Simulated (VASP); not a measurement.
# Na3SBr (Pm-3m) in VASP: a series of runs

The runs below take Na3SBr through single point, with PBEsol.

Everything below comes from runs of VASP 6.6.1. Logs are shortened: lines on timing, memory, paths and dates and some standing lists are left out, and cuts for length are marked.

## (1) The cell of the first run

The structure is cubic, space group Pm-3m (No. 221). Conventional cell: a = 5.196 Å, b = 5.196 Å, c = 5.196 Å, α = 90.00°, β = 90.00°, γ = 90.00°. Br (site symmetry m-3m) has 12 Na at 3.67 Å and 8 S at 4.50 Å within 4.8 Å. Within 3.4 Å of S (site symmetry m-3m) lie 6 Na at 2.60 Å. Within 3.4 Å of Na (site symmetry 4/mmm) lie 2 S at 2.60 Å.

## (2) Single point, PBEsol

INCAR reads:

```
PREC = Accurate
ENCUT = 500
EDIFF = 1E-6
ISMEAR = 0
SIGMA = 0.02
LREAL = F
LASPH = T
NELM = 120
ALGO = Normal
ISIF = 2
LWAVE = F
LCHARG = F
GGA = PS
NBANDS = 25
GGA_COMPAT = F
```

KPOINTS reads:

```
Automatic mesh
0
Gamma
  5 5 5
```

POSCAR reads:

```
Na3SBr
1.0
    5.1961224325      0.0000000000      0.0000000000
    0.0000000000      5.1961224325      0.0000000000
    0.0000000000      0.0000000000      5.1961224325
Br S Na
1 1 3
Direct
    0.0000000000      0.0000000000      0.0000000000
    0.5000000000      0.5000000000      0.5000000000
    0.5000000000      0.5000000000      0.0000000000
    0.0000000000      0.5000000000      0.5000000000
    0.5000000000      0.0000000000      0.5000000000
```

Potentials or basis: VASP PAW PBE potentials, release 64 (Br, S, Na_pv).

The run is started by

```
$ cat potpaw_PBE.64/Br/POTCAR potpaw_PBE.64/S/POTCAR potpaw_PBE.64/Na_pv/POTCAR > POTCAR
$ mpirun -np 1 vasp_std > vasp.out
```

OUTCAR:

```text
PREC = Accurate
   ENCUT = 500
   EDIFF = 1E-6
   ISMEAR = 0
   LREAL = F
   LASPH = T
   NELM = 120
   ISIF = 2
   GGA = PS

 ion  position               nearest neighbor table
   1  0.000  0.000  0.000-
   2  0.500  0.500  0.500-   3 2.60   4 2.60   5 2.60   3 2.60   5 2.60   4 2.60
   3  0.500  0.500  0.000-   2 2.60   2 2.60
   4  0.000  0.500  0.500-   2 2.60   2 2.60
   5  0.500  0.000  0.500-   2 2.60   2 2.60

  LATTYP: Found a simple cubic cell.
 ALAT       =     5.1961224325

  Lattice vectors:

 A1 = (   5.1961224325,   0.0000000000,   0.0000000000)
 A2 = (   0.0000000000,   5.1961224325,   0.0000000000)
 A3 = (   0.0000000000,   0.0000000000,   5.1961224325)

Analysis of symmetry for initial positions (statically):
=====================================================================
 Subroutine PRICEL returns:
 Original cell was already a primitive cell.

 Routine SETGRP: Setting up the symmetry group for a
 simple cubic supercell.

 Subroutine GETGRP returns: Found 48 space group operations
 (whereof 48 operations were pure point group operations)
 out of a pool of 48 trial point group operations.

The static configuration has the point symmetry O_h .

Analysis of symmetry for dynamics (positions and initial velocities):
=====================================================================
 Subroutine PRICEL returns:
 Original cell was already a primitive cell.

 Routine SETGRP: Setting up the symmetry group for a
 simple cubic supercell.

 Subroutine GETGRP returns: Found 48 space group operations
 (whereof 48 operations were pure point group operations)
 out of a pool of 48 trial point group operations.

The dynamic configuration has the point symmetry O_h .

 Subroutine INISYM returns: Found 48 space group operations
 (whereof 48 operations are pure point group operations),
 and found     1 'primitive' translations

----------------------------------------------------------------------------------------

                                     Primitive cell

  volume of cell :     140.2937

  direct lattice vectors                    reciprocal lattice vectors
     5.196122433  0.000000000  0.000000000     0.192451200  0.000000000  0.000000000
     0.000000000  5.196122433  0.000000000     0.000000000  0.192451200  0.000000000
     0.000000000  0.000000000  5.196122433     0.000000000  0.000000000  0.192451200

  length of vectors
     5.196122433  5.196122433  5.196122433     0.192451200  0.192451200  0.192451200

  position of ions in fractional coordinates (direct lattice)
     0.000000000  0.000000000  0.000000000
     0.500000000  0.500000000  0.500000000
     0.500000000  0.500000000  0.000000000
     0.000000000  0.500000000  0.500000000
     0.500000000  0.000000000  0.500000000

  ion indices of the primitive-cell ions
   primitive index   ion index
                 1           1
                 2           2
                 3           3
                 4           4
                 5           5

----------------------------------------------------------------------------------------

 KPOINTS: Automatic mesh

Automatic generation of k-mesh.
 Grid dimensions read from file:
 generate k-points for:    5    5    5

 Generating k-lattice:

  Cartesian coordinates                     Fractional coordinates (reciprocal lattice)
     0.038490240  0.000000000  0.000000000     0.200000000  0.000000000  0.000000000
     0.000000000  0.038490240  0.000000000     0.000000000  0.200000000  0.000000000
     0.000000000  0.000000000  0.038490240     0.000000000  0.000000000  0.200000000

  Length of vectors
     0.038490240  0.038490240  0.038490240

  Shift w.r.t. Gamma in fractional coordinates (k-lattice)
     0.000000000  0.000000000  0.000000000

 Subroutine IBZKPT returns following result:
 ===========================================

 Found     10 irreducible k-points:

 Following reciprocal coordinates:
            Coordinates               Weight
  0.000000  0.000000  0.000000      1.000000
  0.200000  0.000000  0.000000      6.000000
  0.400000  0.000000  0.000000      6.000000
  0.200000  0.200000  0.000000     12.000000
  0.400000  0.200000  0.000000     24.000000
  0.400000  0.400000  0.000000     12.000000
  0.200000  0.200000  0.200000      8.000000
  0.400000  0.200000  0.200000     24.000000
  0.400000  0.400000  0.200000     24.000000
  0.400000  0.400000  0.400000      8.000000
   k-points           NKPTS =     10   k-points in BZ     NKDIM =     10   number of bands    NBANDS=     25
   number of dos      NEDOS =    301   number of ions     NIONS =      5
   total plane-waves  NPLWV =  64000
   dimension x,y,z NGX =    40 NGY =   40 NGZ =   40
   dimension x,y,z NGXF=    80 NGYF=   80 NGZF=   80
   ions per type =               1   1   3
   NGX,Y,Z   is equivalent  to a cutoff of  12.80, 12.80, 12.80 a.u.
   NGXF,Y,Z  is equivalent  to a cutoff of  25.60, 25.60, 25.60 a.u.
 SYSTEM =  unknown system
   PREC   = accura    normal or accurate (medium, high low for compatibility)
   ISTART =      0    job   : 0-new  1-cont  2-samecut
   ICHARG =      2    charge: 1-file 2-atom 10-const
   ISPIN  =      1    spin polarized calculation?
   LNONCOLLINEAR =      F non collinear calculations
   LSORBIT =      F    spin-orbit coupling
   LASPH  =      T    aspherical Exc in radial PAW
   ENCUT  =  500.0 eV  36.75 Ry    6.06 a.u.   9.47  9.47  9.47*2*pi/ulx,y,z
   NELM   =    120;   NELMIN=  2; NELMDL= -5     # of ELM steps
   EDIFF  = 0.1E-05   stopping-criterion for ELM
   LREAL  =      F    real-space projection
   EDIFFG = 0.1E-04   stopping-criterion for IOM
   NSW    =      0    number of steps for IOM
   IBRION =     -1    ionic relax: 0-MD 1-quasi-New 2-CG
   NFREE  =      0    steps in history (QN), initial steepest desc. (CG)
   ISIF   =      2    stress and relaxation
   ISYM   =      2    0-nonsym 1-usesym 2-fastsym
   POTIM  = 0.5000    time-step for ionic-motion
   TEBEG  =    0.0;   TEEND  =   0.0 temperature during run
   PSTRESS=    0.0 pullay stress
   NELECT =      34.0000    total number of electrons
   NUPDOWN=      -1.0000    fix difference up-down
   EMIN   =  10.00;   EMAX   =-10.00  energy-range for DOS
   EFERMI =   0.00;   METHOD = LEGACY
   ISMEAR =     0;   SIGMA  =   0.02  broadening in eV -4-tet -1-fermi 0-gaus
   EFERMI_NEDOS =   21; number of points for ismear=-14 and -15
   IALGO  =     38    algorithm
   IMIX   =      4    mixing-type and parameters
     AMIX     =   0.40;   BMIX     =  1.00
     AMIX_MAG =   1.60;   BMIX_MAG =  1.00
  volume/ion in A,a.u.               =      28.06       189.35
  Fermi-wavevector in a.u.,A,eV,Ry     =   1.020677  1.928800 14.174305  1.041782
  Thomas-Fermi vector in A             =   2.154260
   LORBIT       =      0    0 simple, 1 ext, 2 COOP (PROOUT), +10 PAW based schemes
   GGA     = PS    functional components
   LHFCALC =     F    Hartree Fock is set to
   AEXX    =    0.0000 exact exchange contribution
   IVDW    =     0    specifies the selected vdW correction
   LEPSILON=     F    determine dielectric tensor
   LRPA    =     F    only Hartree local field effects (RPA)
 non-spin polarized calculation
 Gauss-broadening in eV      SIGMA  =   0.02
  energy-cutoff  :      500.00
  volume of cell :      140.29
 maximum number of plane-waves:      3587
 NGX is ok and might be reduce to    40
   NGX = 19   NGY = 19   NGZ = 19

 number of electron      34.0000065 magnetization

 Free energy of the ion-electron system (eV)
  ---------------------------------------------------
  ext. energy  EPLUGINS =         0.00000000
  ---------------------------------------------------
  free energy    TOTEN  =       -16.15824379 eV

  energy without entropy =      -16.15824379  energy(sigma->0) =      -16.15824379

 E-fermi :  -0.5253     XC(G=0):  -7.4447

 val. band max:       -0.6642809918   @ k =   0.0000   0.0000   0.0000
 cond. band min:       1.8186151707   @ k =   0.0000   0.0000   0.0000
 fundamental gap:      2.4828961625
 Fermi energy:        -0.5252828701

 k-point     1 :       0.0000    0.0000    0.0000
  band No.  band energies     occupation
      1     -22.7188      2.00000
      2     -22.7188      2.00000
      3     -22.7188      2.00000
      4     -22.7109      2.00000
      5     -22.7109      2.00000
      6     -22.7109      2.00000
[... 17 lines left out ...]
     24       8.5699      0.00000
     25       8.5699      0.00000

 k-point     2 :       0.2000    0.0000    0.0000
  band No.  band energies     occupation
      1     -22.7180      2.00000
      2     -22.7178      2.00000
      3     -22.7178      2.00000
      4     -22.7114      2.00000
      5     -22.7114      2.00000
      6     -22.7110      2.00000
[... 17 lines left out ...]
     24       8.0892      0.00000
     25       8.1032      0.00000

 k-point     3 :       0.4000    0.0000    0.0000
  band No.  band energies     occupation
      1     -22.7167      2.00000
      2     -22.7156      2.00000
      3     -22.7156      2.00000
      4     -22.7127      2.00000
      5     -22.7127      2.00000
      6     -22.7112      2.00000
[... 17 lines left out ...]
     24       7.4707      0.00000
     25       7.4707      0.00000

 k-point     4 :       0.2000    0.2000    0.0000
  band No.  band energies     occupation
      1     -22.7201      2.00000
      2     -22.7169      2.00000
      3     -22.7157      2.00000
      4     -22.7130      2.00000
      5     -22.7117      2.00000
      6     -22.7085      2.00000
[... 17 lines left out ...]
     24       7.3850      0.00000
     25       8.3643      0.00000
[... 85 lines left out ...]
 k-point     8 :       0.4000    0.2000    0.2000
  band No.  band energies     occupation
      1     -22.7218      2.00000
      2     -22.7198      2.00000
      3     -22.7184      2.00000
      4     -22.7098      2.00000
      5     -22.7074      2.00000
      6     -22.7057      2.00000
[... 17 lines left out ...]
     24       8.0541      0.00000
     25       8.7869      0.00000

 k-point     9 :       0.4000    0.4000    0.2000
  band No.  band energies     occupation
      1     -22.7251      2.00000
      2     -22.7208      2.00000
      3     -22.7204      2.00000
      4     -22.7068      2.00000
      5     -22.7065      2.00000
      6     -22.7023      2.00000
[... 17 lines left out ...]
     24       8.6371      0.00000
     25       9.5460      0.00000

 k-point    10 :       0.4000    0.4000    0.4000
  band No.  band energies     occupation
      1     -22.7252      2.00000
      2     -22.7248      2.00000
      3     -22.7248      2.00000
      4     -22.7025      2.00000
      5     -22.7025      2.00000
      6     -22.7021      2.00000
[... 17 lines left out ...]
     24       8.5204      0.00000
     25       8.9553      0.00000

------------------------ aborting loop because EDIFF is reached ----------------------------------------

  FORCE on cell =-STRESS in cart. coord.  units (eV):
  Direction    XX          YY          ZZ          XY          YZ          ZX
  --------------------------------------------------------------------------------------
  -------------------------------------------------------------------------------------
  Total        0.0538175      0.0538175      0.0538175      0.0000000      0.0000000      0.0000000
  in kB        0.6146053      0.6146053      0.6146053      0.0000000      0.0000000      0.0000000
  external PRESSURE =       0.6146053 kB  Pullay stress =       0.0000000 kB

 VOLUME and BASIS-vectors are now :
 -----------------------------------------------------------------------------
  energy-cutoff  :      500.00
  volume of cell :      140.29
      direct lattice vectors                 reciprocal lattice vectors
     5.196122433  0.000000000  0.000000000     0.192451200  0.000000000  0.000000000
     0.000000000  5.196122433  0.000000000     0.000000000  0.192451200  0.000000000
     0.000000000  0.000000000  5.196122433     0.000000000  0.000000000  0.192451200

 POSITION                                       TOTAL-FORCE (eV/Angst)
 -----------------------------------------------------------------------------------
      0.00000      0.00000      0.00000         0.000000      0.000000      0.000000
      2.59806      2.59806      2.59806         0.000000      0.000000      0.000000
      2.59806      2.59806      0.00000         0.000000      0.000000      0.000000
      0.00000      2.59806      2.59806         0.000000      0.000000      0.000000
      2.59806      0.00000      2.59806         0.000000      0.000000      0.000000
 -----------------------------------------------------------------------------------
    total drift:                               -0.000000      0.000000     -0.000000

  FREE ENERGIE OF THE ION-ELECTRON SYSTEM (eV)
  ---------------------------------------------------
  free  energy   TOTEN  =       -16.1582437926 eV

  energy  without entropy=      -16.1582437926  energy(sigma->0) =      -16.15824379
```

Run time: 62 s. Hardware: 1 thread of Intel Xeon 8259CL, shared host; peak memory 0.25 GiB.

Results:

```yaml
Free_energy: -16.1582 eV
Pressure: 0.1 GPa
Band_gap_on_the_k_mesh: 2.48 eV
```

Levels at points of the mesh, in eV from the valence-band top:
```tsv
k point	band 15	band 16	band 17	band 18	band 19	band 20
(0.00, 0.00, 0.00)	0.00	0.00	0.00	2.48	5.15	5.15
```

Caveat: the PAW data sets were made with another functional, which shifts forces and pressure a little.

## (3) Single point, PBEsol

INCAR reads:

```
SYSTEM = Na3SBr
PREC = Accurate
ENCUT = 500
EDIFF = 1E-6
ISMEAR = 0
SIGMA = 0.02
LREAL = .False.
LASPH = .True.
NELM = 120
ALGO = Normal
ISIF = 2
LWAVE = .False.
LCHARG = .False.
GGA = PS
NBANDS = 25
GGA_COMPAT = .False.
```

KPOINTS reads:

```
regular mesh
0
Gamma
  5 5 5
  0 0 0
```

POSCAR is that of step 2.

Potentials or basis: VASP PAW PBE potentials, release 64 (Br, S, Na_pv).

The run is started by

```
$ cat potpaw_PBE.64/Br/POTCAR potpaw_PBE.64/S/POTCAR potpaw_PBE.64/Na_pv/POTCAR > POTCAR
$ mpirun -np 1 vasp_std > vasp.out
```

OUTCAR:

```text
SYSTEM = Na3SBr
   PREC = Accurate
   ENCUT = 500
   EDIFF = 1E-6
   ISMEAR = 0
   LREAL = .False.
   LASPH = .True.
   NELM = 120
   ISIF = 2
   GGA = PS

 ion  position               nearest neighbor table
   1  0.000  0.000  0.000-
   2  0.500  0.500  0.500-   3 2.60   4 2.60   5 2.60   3 2.60   5 2.60   4 2.60
   3  0.500  0.500  0.000-   2 2.60   2 2.60
   4  0.000  0.500  0.500-   2 2.60   2 2.60
   5  0.500  0.000  0.500-   2 2.60   2 2.60

  LATTYP: Found a simple cubic cell.
 ALAT       =     5.1961224325

  Lattice vectors:

 A1 = (   5.1961224325,   0.0000000000,   0.0000000000)
 A2 = (   0.0000000000,   5.1961224325,   0.0000000000)
 A3 = (   0.0000000000,   0.0000000000,   5.1961224325)

Analysis of symmetry for initial positions (statically):
=====================================================================
 Subroutine PRICEL returns:
 Original cell was already a primitive cell.

 Routine SETGRP: Setting up the symmetry group for a
 simple cubic supercell.
[... 156 lines left out ...]

  energy without entropy =      -16.15824379  energy(sigma->0) =      -16.15824379

 E-fermi :  -0.5253     XC(G=0):  -7.4447

 val. band max:       -0.6642809918   @ k =   0.0000   0.0000   0.0000
 cond. band min:       1.8186151707   @ k =   0.0000   0.0000   0.0000
 fundamental gap:      2.4828961625
 Fermi energy:        -0.5252828701

 k-point     1 :       0.0000    0.0000    0.0000
  band No.  band energies     occupation
      1     -22.7188      2.00000
      2     -22.7188      2.00000
      3     -22.7188      2.00000
      4     -22.7109      2.00000
      5     -22.7109      2.00000
      6     -22.7109      2.00000
[... 269 lines left out ...]
     24       8.5204      0.00000
     25       8.9553      0.00000

------------------------ aborting loop because EDIFF is reached ----------------------------------------

  FORCE on cell =-STRESS in cart. coord.  units (eV):
  Direction    XX          YY          ZZ          XY          YZ          ZX
  --------------------------------------------------------------------------------------
  -------------------------------------------------------------------------------------
  Total        0.0538175      0.0538175      0.0538175      0.0000000      0.0000000      0.0000000
  in kB        0.6146053      0.6146053      0.6146053      0.0000000      0.0000000      0.0000000
  external PRESSURE =       0.6146053 kB  Pullay stress =       0.0000000 kB

 VOLUME and BASIS-vectors are now :
 -----------------------------------------------------------------------------
  energy-cutoff  :      500.00
  volume of cell :      140.29
      direct lattice vectors                 reciprocal lattice vectors
     5.196122433  0.000000000  0.000000000     0.192451200  0.000000000  0.000000000
     0.000000000  5.196122433  0.000000000     0.000000000  0.192451200  0.000000000
     0.000000000  0.000000000  5.196122433     0.000000000  0.000000000  0.192451200

 POSITION                                       TOTAL-FORCE (eV/Angst)
 -----------------------------------------------------------------------------------
      0.00000      0.00000      0.00000         0.000000      0.000000      0.000000
      2.59806      2.59806      2.59806         0.000000      0.000000      0.000000
      2.59806      2.59806      0.00000         0.000000      0.000000      0.000000
      0.00000      2.59806      2.59806         0.000000      0.000000      0.000000
      2.59806      0.00000      2.59806         0.000000      0.000000      0.000000
 -----------------------------------------------------------------------------------
    total drift:                               -0.000000      0.000000     -0.000000

  FREE ENERGIE OF THE ION-ELECTRON SYSTEM (eV)
  ---------------------------------------------------
  free  energy   TOTEN  =       -16.1582437926 eV

  energy  without entropy=      -16.1582437926  energy(sigma->0) =      -16.15824379
```

OSZICAR:

```text
N       E                     dE             d eps       ncg     rms          rms(c)
DAV:   1     0.293783258760E+03    0.29378E+03   -0.16271E+04   500   0.130E+03
DAV:   2     0.168329438202E+02   -0.27695E+03   -0.26360E+03   517   0.352E+02
DAV:   3    -0.163389118306E+02   -0.33172E+02   -0.32691E+02   641   0.123E+02
DAV:   4    -0.175882499578E+02   -0.12493E+01   -0.12464E+01   599   0.238E+01
DAV:   5    -0.176175064856E+02   -0.29257E-01   -0.29247E-01   648   0.376E+00    0.428E+00
DAV:   6    -0.162899079749E+02    0.13276E+01   -0.18697E+00   660   0.679E+00    0.293E+00
DAV:   7    -0.161512939068E+02    0.13861E+00   -0.45877E-01   619   0.315E+00    0.204E+00
DAV:   8    -0.161570869153E+02   -0.57930E-02   -0.60199E-02   565   0.163E+00    0.704E-01
DAV:   9    -0.161566681512E+02    0.41876E-03   -0.25057E-03   653   0.363E-01    0.563E-01
DAV:  10    -0.161582317787E+02   -0.15636E-02   -0.19484E-03   531   0.276E-01    0.143E-01
DAV:  11    -0.161582180833E+02    0.13695E-04   -0.31114E-04   699   0.956E-02    0.724E-02
DAV:  12    -0.161582387295E+02   -0.20646E-04   -0.93176E-05   541   0.457E-02    0.426E-02
DAV:  13    -0.161582437526E+02   -0.50230E-05   -0.10510E-05   529   0.249E-02    0.988E-03
DAV:  14    -0.161582437926E+02   -0.40076E-07   -0.11528E-06   454   0.110E-02
   1 F= -.16158244E+02 E0= -.16158244E+02  d E =-.285577E-24
```

stdout:

```text
POSCAR found type information on POSCAR BrS Na
 POSCAR found :  3 types and       5 ions
 scaLAPACK will be used
 -----------------------------------------------------------------------------
|                                                                             |
|                                                                             |
|     You enforced a specific xc type in the INCAR file but a different       |
|     I HOPE YOU KNOW WHAT YOU ARE DOING!                                     |
|                                                                             |
 -----------------------------------------------------------------------------

 LDA part: xc-table for (Slater+PW92), standard interpolation
 POSCAR, INCAR and KPOINTS ok, starting setup
 FFT: planning ... GRIDC
 FFT: planning ... GRID_SOFT
 FFT: planning ... GRID
 WAVECAR not read
 entering main loop
```

Wall time 54 s (1 thread of Intel Xeon 8259CL, shared host); peak memory 0.25 GiB.

Results:

```yaml
Free_energy: -16.1582 eV
Pressure: 0.1 GPa
Band_gap_on_the_k_mesh: 2.48 eV
```

Caveat: the PAW data sets were made with another functional, which shifts forces and pressure a little.
